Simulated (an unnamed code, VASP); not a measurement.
# Na2Li in VASP and in the unnamed code

```
Na Li
1.0
     5.96073    0.00000    0.00000
    -2.98036    5.16214    0.00000
     0.00000    0.00000    6.55715
Na Li
6 3
Cartesian
  1.6925 1.3726 0.7842
  3.9257 0.7795 5.1557
  3.3228 3.0100 2.9700
  0.3424 2.1521 5.7729
  -1.2878 3.7895 1.4015
  0.9454 4.3827 3.5872
  2.7938 0.0000 4.3714
  -1.3969 2.4195 2.1857
  1.5835 2.7426 0.0000
```

Alike in both runs: task single point; functional PBE; k mesh 6 × 6 × 4; occupations gaussian, width 0.1 eV; no spin polarisation.

|  | VASP | unnamed code |
| --- | --- | --- |
| version | VASP 6.6.1 | unnamed code |
| potentials or method | VASP PAW PBE potentials, release 64 (Na_pv, Li_sv) | scalar-relativistic, plane waves, PAW |
| plane-wave cutoff (eV) | 520 | 420 |
| valence electrons in the cell | 51 | 63 |

```tsv
	VASP	unnamed code	unnamed code less VASP
gap on the k mesh at the Fermi level (eV)	none	none	-
rms of the force components (eV/Å)	3.929	3.827	-0.1018
```

Atom by atom the forces differ by 0.103 eV/Å (rms over components). A gap of «none» marks a metal or a gap that the smearing closes. The two sets of potentials don't hold the same shells in valence.

Caveats: forces of over 1 eV/Å show positions far from the minimum, so gaps and moduli don't describe the material at rest.

Run times:

- unnamed code: 10 s of wall time on 1 thread of an Intel Xeon 6975P-C (Granite Rapids), started by `dft run input.yaml --threads 1 --pin off --max-ram 2560MiB --backend cpu --events-out ev --progress --plain --runs-dir out`.

Each time is that of a single run on a host shared with other jobs, which can slow it. A time includes anything else that the run computed. The unnamed code was a development build.
